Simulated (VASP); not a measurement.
# BeSnO3 (Pm-3m) in VASP: relaxation of cell and atoms with PBEsol

Aim: the relaxation of cell and atoms of BeSnO3 with PBEsol.

Program: VASP 6.6.1. These are calculated values, not measurements. Logs are shortened: lines on timing, memory, paths and dates and some standing lists are left out, and cuts for length are marked.

## 1. The cell of the first run

It takes space group Pm-3m (No. 221, cubic). The conventional cell has a = 3.958 Å, b = 3.958 Å, c = 3.958 Å, α = 90.00°, β = 90.00°, γ = 90.00°. Within 3.7 Å of Be (site symmetry m-3m) lie 12 O at 2.80 Å and 8 Sn at 3.43 Å. Within 2.6 Å of Sn (site symmetry m-3m) lie 6 O at 1.98 Å. Within 2.6 Å of O (site symmetry 4/mmm) lie 2 Sn at 1.98 Å.

## 2. Relaxation of cell and atoms, PBEsol

Input file INCAR:

```
SYSTEM = BeSnO3
PREC = Accurate ; ENCUT = 600
EDIFF = 1E-7 ; ISMEAR = 0
SIGMA = 0.1 ; LREAL = .FALSE.
LASPH = .TRUE. ; NELM = 100
ALGO = Normal ; ISIF = 3
LWAVE = .FALSE. ; LCHARG = .FALSE.
GGA = PS ; IBRION = 2
NSW = 100 ; EDIFFG = -0.005
```

Input file KPOINTS:

```
Automatic mesh
0
G
  10 10 10
  0 0 0
```

Input file POSCAR:

```
BeSnO3
1.0
    3.9576173687      0.0000000000      0.0000000000
    0.0000000000      3.9576173687      0.0000000000
    0.0000000000      0.0000000000      3.9576173687
Be Sn O
1 1 3
Direct
    0.0000000000      0.0000000000      0.0000000000
    0.5000000000      0.5000000000      0.5000000000
    0.5000000000      0.5000000000      0.0000000000
    0.0000000000      0.5000000000      0.5000000000
    0.5000000000      0.0000000000      0.5000000000
```

Potentials or basis: VASP PAW PBE potentials, release 64 (Be, Sn_d, O).

Command:

```console
cat potpaw_PBE.64/Be/POTCAR potpaw_PBE.64/Sn_d/POTCAR potpaw_PBE.64/O/POTCAR > POTCAR
mpirun -np 1 vasp_std > vasp.out
```

OUTCAR:

```text
SYSTEM = BeSnO3
   PREC = Accurate
   ENCUT = 600
   EDIFF = 1E-7
   ISMEAR = 0
   LREAL = .FALSE.
   LASPH = .TRUE.
   NELM = 100
   ISIF = 3
   GGA = PS
   IBRION = 2
   NSW = 100
   EDIFFG = -0.005

 ion  position               nearest neighbor table
   1  0.000  0.000  0.000-
   2  0.500  0.500  0.500-   3 1.98   4 1.98   5 1.98   3 1.98   5 1.98   4 1.98
   3  0.500  0.500  0.000-   2 1.98   2 1.98
   4  0.000  0.500  0.500-   2 1.98   2 1.98
   5  0.500  0.000  0.500-   2 1.98   2 1.98

  LATTYP: Found a simple cubic cell.
 ALAT       =     3.9576173687

  Lattice vectors:

 A1 = (   3.9576173687,   0.0000000000,   0.0000000000)
 A2 = (   0.0000000000,   3.9576173687,   0.0000000000)
 A3 = (   0.0000000000,   0.0000000000,   3.9576173687)

Analysis of symmetry for initial positions (statically):
=====================================================================
 Subroutine PRICEL returns:
 Original cell was already a primitive cell.

 Routine SETGRP: Setting up the symmetry group for a
 simple cubic supercell.

 Subroutine GETGRP returns: Found 48 space group operations
 (whereof 48 operations were pure point group operations)
 out of a pool of 48 trial point group operations.

The static configuration has the point symmetry O_h .

Analysis of symmetry for dynamics (positions and initial velocities):
=====================================================================
 Subroutine PRICEL returns:
 Original cell was already a primitive cell.

 Routine SETGRP: Setting up the symmetry group for a
 simple cubic supercell.

 Subroutine GETGRP returns: Found 48 space group operations
 (whereof 48 operations were pure point group operations)
 out of a pool of 48 trial point group operations.

The dynamic configuration has the point symmetry O_h .

 Subroutine INISYM returns: Found 48 space group operations
 (whereof 48 operations are pure point group operations),
 and found     1 'primitive' translations

----------------------------------------------------------------------------------------

                                     Primitive cell

  volume of cell :      61.9871

  direct lattice vectors                    reciprocal lattice vectors
     3.957617369  0.000000000  0.000000000     0.252677282  0.000000000  0.000000000
     0.000000000  3.957617369  0.000000000     0.000000000  0.252677282  0.000000000
     0.000000000  0.000000000  3.957617369     0.000000000  0.000000000  0.252677282

  length of vectors
[... 92 lines left out ...]
   IBRION =      2    ionic relax: 0-MD 1-quasi-New 2-CG
   NFREE  =      1    steps in history (QN), initial steepest desc. (CG)
   ISIF   =      3    stress and relaxation
   ISYM   =      2    0-nonsym 1-usesym 2-fastsym
   POTIM  = 0.5000    time-step for ionic-motion
   TEBEG  =    0.0;   TEEND  =   0.0 temperature during run
   PSTRESS=    0.0 pullay stress
   NELECT =      34.0000    total number of electrons
   NUPDOWN=      -1.0000    fix difference up-down
   EMIN   =  10.00;   EMAX   =-10.00  energy-range for DOS
   EFERMI =   0.00;   METHOD = LEGACY
   ISMEAR =     0;   SIGMA  =   0.10  broadening in eV -4-tet -1-fermi 0-gaus
   EFERMI_NEDOS =   21; number of points for ismear=-14 and -15
   IALGO  =     38    algorithm
   IMIX   =      4    mixing-type and parameters
     AMIX     =   0.40;   BMIX     =  1.00
     AMIX_MAG =   1.60;   BMIX_MAG =  1.00
  volume/ion in A,a.u.               =      12.40        83.66
  Fermi-wavevector in a.u.,A,eV,Ry     =   1.340090  2.532403 24.433907  1.795841
  Thomas-Fermi vector in A             =   2.468430
   LORBIT       =      0    0 simple, 1 ext, 2 COOP (PROOUT), +10 PAW based schemes
   GGA     = PS    functional components
   LHFCALC =     F    Hartree Fock is set to
   AEXX    =    0.0000 exact exchange contribution
   IVDW    =     0    specifies the selected vdW correction
   LEPSILON=     F    determine dielectric tensor
   LRPA    =     F    only Hartree local field effects (RPA)
 conjugate gradient relaxation of ions
 non-spin polarized calculation
 Gauss-broadening in eV      SIGMA  =   0.10
  energy-cutoff  :      600.00
  volume of cell :       61.99
 maximum number of plane-waves:      2103
 NGX is ok and might be reduce to    32
   NGX = 15   NGY = 15   NGZ = 15

--------------------------------------- Ionic step        1  -------------------------------------------

 number of electron      33.9999976 magnetization

 Free energy of the ion-electron system (eV)
  ---------------------------------------------------
  ext. energy  EPLUGINS =         0.00000000
  ---------------------------------------------------
  free energy    TOTEN  =       -26.88028467 eV

  energy without entropy =      -26.87807155  energy(sigma->0) =      -26.87917811

------------------------ aborting loop because EDIFF is reached ----------------------------------------

  FORCE on cell =-STRESS in cart. coord.  units (eV):
  Direction    XX          YY          ZZ          XY          YZ          ZX
  --------------------------------------------------------------------------------------
  -------------------------------------------------------------------------------------
  Total        0.1408360      0.1408360      0.1408360      0.0000000      0.0000000      0.0000000
  in kB        3.6401788      3.6401788      3.6401788      0.0000000      0.0000000      0.0000000
  external PRESSURE =       3.6401788 kB  Pullay stress =       0.0000000 kB
[... 65 lines left out ...]
--------------------------------------- Ionic step        3  -------------------------------------------

 number of electron      33.9999977 magnetization

 Free energy of the ion-electron system (eV)
  ---------------------------------------------------
  ext. energy  EPLUGINS =         0.00000000
  ---------------------------------------------------
  free energy    TOTEN  =       -26.88043644 eV

  energy without entropy =      -26.87819316  energy(sigma->0) =      -26.87931480

 E-fermi :   4.1910     XC(G=0): -10.4853

 val. band max:        4.1413743680   @ k =   0.5000   0.5000   0.5000
 cond. band min:       4.2831850414   @ k =   0.1000   0.1000   0.0000
 fundamental gap:      0.1418106733
 Fermi energy:         4.1910133425

 k-point     1 :       0.0000    0.0000    0.0000
  band No.  band energies     occupation
      1     -16.5358      2.00000
      2     -16.5358      2.00000
      3     -15.1941      2.00000
      4     -15.1941      2.00000
      5     -15.1941      2.00000
      6     -14.4845      2.00000
[... 565 lines left out ...]
     20       9.3908      0.00000
     21       9.4793      0.00000

 [... further k-points ...]
[... 5 lines left out ...]
  --------------------------------------------------------------------------------------
  -------------------------------------------------------------------------------------
  Total        0.0040749      0.0040749      0.0040749      0.0000000      0.0000000      0.0000000
  in kB        0.1050972      0.1050972      0.1050972      0.0000000      0.0000000      0.0000000
  external PRESSURE =       0.1050972 kB  Pullay stress =       0.0000000 kB
[... 20 lines left out ...]
  FREE ENERGIE OF THE ION-ELECTRON SYSTEM (eV)
  ---------------------------------------------------
  free  energy   TOTEN  =       -26.8804364360 eV

  energy  without entropy=      -26.8781931632  energy(sigma->0) =      -26.87931480

 reached required accuracy - stopping structural energy minimisation
```

OSZICAR:

```text
N       E                     dE             d eps       ncg     rms          rms(c)
DAV:   1     0.376900867114E+03    0.37690E+03   -0.19224E+04  2412   0.234E+03
DAV:   2     0.227609431842E+02   -0.35414E+03   -0.33626E+03  2563   0.583E+02
DAV:   3    -0.308829197906E+02   -0.53644E+02   -0.51425E+02  2845   0.191E+02
DAV:   4    -0.330426001295E+02   -0.21597E+01   -0.21516E+01  2702   0.415E+01
[... 25 lines left out ...]
DAV:   2    -0.268805832939E+02    0.85338E-03   -0.34225E-03  2986   0.615E-01    0.644E-02
DAV:   3    -0.268804711901E+02    0.11210E-03   -0.18702E-04  2954   0.399E-01    0.338E-02
DAV:   4    -0.268804349813E+02    0.36209E-04   -0.76921E-05  2962   0.299E-01    0.579E-03
DAV:   5    -0.268804364318E+02   -0.14505E-05   -0.23776E-05  2964   0.540E-02    0.289E-03
DAV:   6    -0.268804364360E+02   -0.42255E-08   -0.59712E-07  2924   0.830E-03
   3 F= -.26880436E+02 E0= -.26879315E+02  d E =-.151768E-03
```

CONTCAR:

```text
BeSnO3
   1.00000000000000
     3.9604592676329871   -0.0000000000000000    0.0000000000000000
     0.0000000000000000    3.9604592676329871   -0.0000000000000000
     0.0000000000000000    0.0000000000000000    3.9604592676329871
  Be              Sn              O
     1     1     3
Direct
     0.0000000000000000    0.0000000000000000    0.0000000000000000
     0.5000000000000000    0.5000000000000000    0.5000000000000000
     0.5000000000000000    0.5000000000000000    0.0000000000000000
     0.0000000000000000    0.5000000000000000    0.5000000000000000
     0.5000000000000000    0.0000000000000000    0.5000000000000000

  0.00000000E+00  0.00000000E+00  0.00000000E+00
  0.00000000E+00  0.00000000E+00  0.00000000E+00
  0.00000000E+00  0.00000000E+00  0.00000000E+00
  0.00000000E+00  0.00000000E+00  0.00000000E+00
  0.00000000E+00  0.00000000E+00  0.00000000E+00
```

Wall time 3.1 min (1 thread of AMD EPYC 7R13 (Zen 3), shared host); peak memory 0.21 GiB.

Results:

| Quantity | Value |
| --- | --- |
| Free energy | -26.8804 eV |
| Relaxed volume | 12.42 Å³/atom |
| Relaxed cell | a = 3.960 Å, b = 3.960 Å, c = 3.960 Å, α = 90.00°, β = 90.00°, γ = 90.00° |
| Space group after relaxing (to 0.05 Å) | Pm-3m (No. 221) |
| Energy gained by relaxing | 0.0 meV/atom |
| Ionic steps | 3 |
| Pressure after relaxing | 0.0 GPa |
| Band gap on the k mesh | zero (band 17 reaches 4.14 eV, above the bottom of band 18 at 3.62 eV) |

The path:
| step | energy change (eV) | largest force (eV/Å) | pressure (GPa) | volume (Å³) |
| --- | --- | --- | --- | --- |
| 1 | 0.0000 | 0.0000 | 0.36 | 61.99 |
| 2 | 0.0000 | 0.0000 | -0.32 | 62.24 |
| 3 | -0.0002 | 0.0000 | 0.01 | 62.12 |

Final structure:
```
CELL_PARAMETERS angstrom
3.96046 0.00000 0.00000
0.00000 3.96046 0.00000
0.00000 0.00000 3.96046
ATOMIC_POSITIONS crystal
Be 0.00000 0.00000 0.00000
Sn 0.50000 0.50000 0.50000
O 0.50000 0.50000 0.00000
O 0.00000 0.50000 0.50000
O 0.50000 0.00000 0.50000
```

Caveat: the PAW data sets were made with another functional, which shifts forces and pressure a little; spin-orbit coupling is left out, which moves the levels of the heavy elements.
